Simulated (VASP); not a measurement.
These are HSE06 screened hybrid, VASP's PBE PAW potentials (set 64) (plane waves; VASP 6.6.1) values and carry that method's errors.

VASP ran on this input.

**POSCAR**
```
C35Si35
1
    4.6409808260    -8.0384148411     0.0000000000
    4.6409808260     8.0384148411     0.0000000000
    0.0000000000     0.0000000000    10.1276834096
Si C
35 35
Direct
  0.0003072957   0.9999110970   0.0005663134
  0.9996518407   0.9979662021   0.5021663900
  0.2211506059   0.1092225509   0.7527559712
  0.1121625133   0.2235612809   0.2505095591
  0.9992676677   0.3326322820   0.0005987404
  0.0023346255   0.3327635325   0.4990183144
  0.2210046330   0.4442300129   0.7489369127
  0.1108833587   0.5548846885   0.2509999604
  0.9993557858   0.6655506335   0.0005270559
  0.9984855732   0.6637322630   0.5005162723
  0.2206769847   0.7746480456   0.7505199150
  0.1106393106   0.8880725999   0.2515013386
  0.3327617542   0.9998601887   0.0005392366
  0.3315908585   0.9977883553   0.5020296035
  0.5555532926   0.1111228211   0.7522288646
  0.4446605905   0.2234790653   0.2504845576
  0.3327422631   0.3322675103   0.0013092457
  0.5564093011   0.4442934904   0.7490094712
  0.4450538553   0.5567880618   0.2502601276
  0.3332639299   0.6669481399   0.0005039824
  0.3337371241   0.6648222426   0.4995674173
  0.5547835881   0.7764113744   0.7513583883
  0.4436338096   0.8893332148   0.2521915340
  0.6669240732   0.0006867614   0.0012315894
  0.6650400372   0.9968444652   0.4998065939
  0.8886476359   0.1111113402   0.7522587204
  0.7778294533   0.2224291142   0.2506773775
  0.6665496549   0.3326157410   0.0005652381
  0.6636649800   0.3327701014   0.4990063871
  0.8876996898   0.4422763447   0.7501114442
  0.7772903269   0.5549101225   0.2510017102
  0.6669293897   0.6669994457   0.0005003377
  0.6645373679   0.6649940463   0.4995823369
  0.8871556889   0.7747013522   0.7505481330
  0.7790200450   0.8894253981   0.2522522295
  0.9998215603   0.9982736937   0.8109800350
  0.0038101828   0.0020232996   0.3152414221
  0.1090027420   0.2206419858   0.0602329747
  0.9992059635   0.3319856007   0.8138698931
  0.9994894429   0.3323527679   0.3121665511
  0.2109459454   0.4558434069   0.5675375324
  0.1109733927   0.5551116505   0.0617688469
  0.9989540481   0.6647709267   0.8127306852
  0.9995209305   0.6658359216   0.3131835650
  0.2205380766   0.7785432329   0.5620729706
  0.1107245375   0.8882877576   0.0618420220
  0.3314876387   0.9981886893   0.8108928431
  0.3314672153   0.0019816644   0.3151780707
  0.5528186705   0.1108568199   0.5630782289
  0.4448121757   0.2205924644   0.0601565568
  0.3321470076   0.3311759089   0.8088167027
  0.3340816082   0.3349058140   0.2898199649
  0.5783004142   0.4560119996   0.5676364028
  0.4453007478   0.5573721872   0.0595259569
  0.3332785725   0.6662315151   0.8138919027
  0.3334854326   0.6677655377   0.3123053369
  0.5551899480   0.7771154817   0.5618917708
  0.4438674043   0.8901983749   0.0622319404
  0.6660855831   0.9990872526   0.8135302473
  0.6666473843   0.0000495737   0.3130206883
  0.8912034576   0.1108528589   0.5631040264
  0.7775983294   0.2219966867   0.0623201923
  0.6659201056   0.3320064068   0.8138664067
  0.6661237214   0.3323764548   0.3121624973
  0.8871826117   0.4411655264   0.5610673027
  0.7773494735   0.5551132674   0.0617503092
  0.6661189297   0.6662935076   0.8139075446
  0.6676308476   0.6678415906   0.3123406979
  0.8914316153   0.7787104715   0.5620746515
  0.7795983789   0.8902878157   0.0622799900
```

**INCAR**
```
# general
SYSTEM   = C35Si35
PREC     = Normal
ENCUT    = 400   # plane-wave cut-off (eV)
LREAL    = Auto   # projection in real space or not
LASPH    = .TRUE.   # aspherical one-centre terms
ISYM     = 0

# electronic loop
EDIFF    = 1E-5   # SCF stop (eV)
NELM     = 50
NELMIN   = 4
ALGO     = Normal   # blocked Davidson

# smearing
ISMEAR   = 0   # Gaussian
SIGMA    = 0.05   # width (eV)

# functional
GGA      = PE   # PBE
LHFCALC  = .TRUE.
AEXX     = 0.25
HFSCREEN = 0.2
PRECFOCK = Fast

# spin
ISPIN    = 2
MAGMOM   = 70*0.0286
NUPDOWN  = 2

# ions
ISIF     = 0

# output
LWAVE    = .FALSE.
LCHARG   = .FALSE.
LORBIT   = 10
```

**KPOINTS**
```
kpoints
0
Gamma
1 1 1
0 0 0
```

POTCAR, in this order: Si C (PBE.64 set). Program: vasp_gam. Read from the step before: WAVECAR.

The supercell is sampled at Γ alone, which is coarse: total energies, pressure and levels can be off, energies of defects by several tenths of an eV.

Task: Predict the energy per atom (σ→0).

Result: 
energy per atom (σ→0): -8.528 eV/atom
The cell moment is held at 2 μB by NUPDOWN.

File OSZICAR:
```
...
DAV:   4    -0.596970017808E+03    0.62534E-02   -0.59937E-03   799   0.159E-01    0.382E+00
DAV:   5    -0.596967968678E+03    0.20491E-02   -0.13211E-03   775   0.766E-02    0.218E+00
DAV:   6    -0.596967277291E+03    0.69139E-03   -0.34394E-04   806   0.415E-02    0.125E+00
DAV:   7    -0.596967053172E+03    0.22412E-03   -0.10302E-04   774   0.244E-02    0.712E-01
DAV:   8    -0.596966982903E+03    0.70269E-04   -0.30600E-05   526   0.140E-02    0.412E-01
DAV:   9    -0.596966962695E+03    0.20208E-04   -0.14492E-05   432   0.994E-03    0.233E-01
DAV:  10    -0.596966957945E+03    0.47504E-05   -0.46617E-06   422   0.565E-03
   1 F= -.59696696E+03 E0= -.59696696E+03  d E =-.951174E-12  mag=     2.0000
```

The cell is a supercell with a defect, built from SiC (4h): vac_Si-vac_C. The cell's shape comes from a PBE relaxation.
